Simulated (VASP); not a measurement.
These are PBEsol GGA, VASP's PBE PAW potentials (set 64) (plane waves; VASP 6.6.1) values and carry that method's errors.

VASP input:

POSCAR:
```
ZrN
1.0
  0.0000000000   2.2429046915   2.2429046915
  2.2770606005  -0.0341559090   2.2770606005
  2.2770606005   2.2770606005  -0.0341559090
Zr N
1 1
direct
  0.0000000000   0.0000000000   0.0000000000
  0.5000000000   0.5000000000   0.5000000000
```

### INCAR
```
SYSTEM = ZrN
PREC = Accurate
ENCUT = 600
EDIFF = 1E-7
NELM = 100
ALGO = Normal
LREAL = .FALSE.
LASPH = .TRUE.
ISMEAR = 1
SIGMA = 0.1
GGA = PS
LMAXMIX = 4
LWAVE = .FALSE.
LCHARG = .FALSE.
ISIF = 2
```

File KPOINTS:
```
Automatic mesh
0
Gamma
12 12 12
0 0 0
```

POTCAR, in this order: Zr_sv N (PBE.64 set). Program: vasp_std.

The run wrote:

**OSZICAR**
```
       N       E                     dE             d eps       ncg     rms          rms(c)
DAV:   1     0.144036833418E+03    0.14404E+03   -0.10436E+04  6720   0.159E+03
DAV:   2    -0.167007423089E+02   -0.16074E+03   -0.15279E+03  7924   0.398E+02
DAV:   3    -0.244356613033E+02   -0.77349E+01   -0.76132E+01  9416   0.858E+01
DAV:   4    -0.247528860179E+02   -0.31722E+00   -0.31649E+00  9164   0.155E+01
DAV:   5    -0.247590555934E+02   -0.61696E-02   -0.61687E-02  9256   0.196E+00    0.237E+01
DAV:   6    -0.216532811584E+02    0.31058E+01   -0.15775E+01  8244   0.334E+01    0.101E+01
DAV:   7    -0.215803977040E+02    0.72883E-01   -0.10641E+00  8988   0.863E+00    0.689E+00
DAV:   8    -0.215594908140E+02    0.20907E-01   -0.21202E-01  7868   0.429E+00    0.107E+00
DAV:   9    -0.215527572923E+02    0.67335E-02   -0.55911E-02  8852   0.158E+00    0.486E-01
DAV:  10    -0.215523978565E+02    0.35944E-03   -0.39106E-03  7816   0.719E-01    0.187E-01
DAV:  11    -0.215523865808E+02    0.11276E-04   -0.29060E-04  7984   0.183E-01    0.276E-02
DAV:  12    -0.215523837299E+02    0.28509E-05   -0.65235E-06  8440   0.300E-02    0.552E-03
DAV:  13    -0.215523837385E+02   -0.86225E-08   -0.35603E-07  8244   0.624E-03
   1 F= -.21552384E+02 E0= -.21552505E+02  d E =0.363181E-03
```

File OUTCAR:
```
------------------------ aborting loop because EDIFF is reached ----------------------------------------
  FORCE on cell =-STRESS in cart. coord.  units (eV):
  Direction    XX          YY          ZZ          XY          YZ          ZX
  --------------------------------------------------------------------------------------
  Total       -0.0212770     -0.0056370     -0.0056370      0.0000000      0.6357021      0.0000000
  in kB       -1.4439895     -0.3825635     -0.3825635      0.0000000     43.1427837      0.0000000
  external PRESSURE =      -0.7363722 kB  Pullay stress =       0.0000000 kB
  volume of cell :       23.61
      direct lattice vectors                 reciprocal lattice vectors
     0.000000000  2.242904692  2.242904692    -0.219581332  0.222925210  0.222925210
     2.277060601 -0.034155909  2.277060601     0.219581332 -0.216336288  0.216336288
     2.277060601  2.277060601 -0.034155909     0.219581332  0.216336288 -0.216336288
  FREE ENERGIE OF THE ION-ELECTRON SYSTEM (eV)
  ---------------------------------------------------
  free  energy   TOTEN  =       -21.5523837385 eV

  energy  without entropy=      -21.5527469196  energy(sigma->0) =      -21.55250480
```
(Selected blocks of OUTCAR.)

File OUTCAR:
```
 val. band max:       12.0585806649   @ k =   0.0000   0.0833   0.0833

 cond. band min:      12.0800133700   @ k =   0.0000   0.0833   0.0000


 Fermi energy:        12.0795794239

 k-point     1 :       0.0000    0.0000    0.0000
  band No.  band energies     occupation
      1     -37.3139      2.00000
      2     -14.9644      2.00000
      3     -14.9414      2.00000
      4     -14.9151      2.00000
      5      -4.2084      2.00000
      6       9.3537      2.00000
      7       9.4214      2.00000
      8       9.5022      2.00000
      9      11.4455      2.00000
     10      11.6279      2.00000
     11      11.8720      2.01242
     12      13.7119     -0.00000

 k-point     2 :       0.0833   -0.0000   -0.0000
  band No.  band energies     occupation
      1     -37.3030      2.00000
      2     -15.0231      2.00000
      3     -14.9710      2.00000
      4     -14.9400      2.00000
      5      -4.0565      2.00000
      6       8.8882      2.00000
      7       8.9251      2.00000
      8       9.0444      2.00000
      9      11.6703      2.00000
     10      11.8329      2.00269
     11      12.0353      1.67458
     12      14.2507      0.00000

 k-point     3 :       0.1667   -0.0000   -0.0000
  band No.  band energies     occupation
      1     -37.2728      2.00000
      2     -15.2799      2.00000
      3     -14.9890      2.00000
      4     -14.9641      2.00000
      5      -3.6438      2.00000
      6       7.6944      2.00000
      7       8.0886      2.00000
      8       8.2322      2.00000
      9      12.2244     -0.05981
     10      12.2314     -0.05371
     11      12.4802     -0.00000
     12      15.4953      0.00000

 k-point     4 :       0.2500    0.0000    0.0000
  band No.  band energies     occupation
      1     -37.2313      2.00000
      2     -15.6118      2.00000
      3     -15.0134      2.00000
      4     -14.9952      2.00000
      5      -3.0766      2.00000
      6       6.4265      2.00000
...
```

The compound is ZrN in the rock salt structure. This cell was strained or had an atom moved on purpose. The electron count is odd and the run is not spin-polarised, which forces a metal.
